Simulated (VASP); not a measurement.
BaSnO₃ (cubic perovskite): the cohesive energy from VASP (plane waves, PAW) at several levels of theory. Atoms are spin-polarised in a large box without symmetry, with the spin fixed by Hund's rule, and may not be in the lowest state of each functional; no zero-point energy is added.

| level | cohesive energy (eV/atom) |
|---|---|
| LDA | 6.13 |
| PBE | 5.00 |

The cell of the LDA run:

BaSnO₃ has the cubic space group Pm-3m (No. 221), the cubic perovskite structure, Pearson symbol cP5. Lattice parameters: a = b = c = 4.099 Å, α = β = γ = 90.00°. Ba on 1a is surrounded by 12 O at 2.899 Å (cuboctahedral). Sn on 1b has 6 O at 2.050 Å (octahedral). O on 3c has 2 Sn at 2.050 Å and 4 Ba at 2.899 Å (octahedral). (Neighbours: up to the widest gap in distance over summed covalent radii, below 1.35, at either atom; cation-cation and far metal-metal contacts left out.)

Only levels that ran to the end are used. Left out are those held back, those with too coarse a band path, GW runs whose mesh misses a band edge, hybrids' fits of cells that aren't cubic and levels without matching references; a question may draw on a part of the rest.
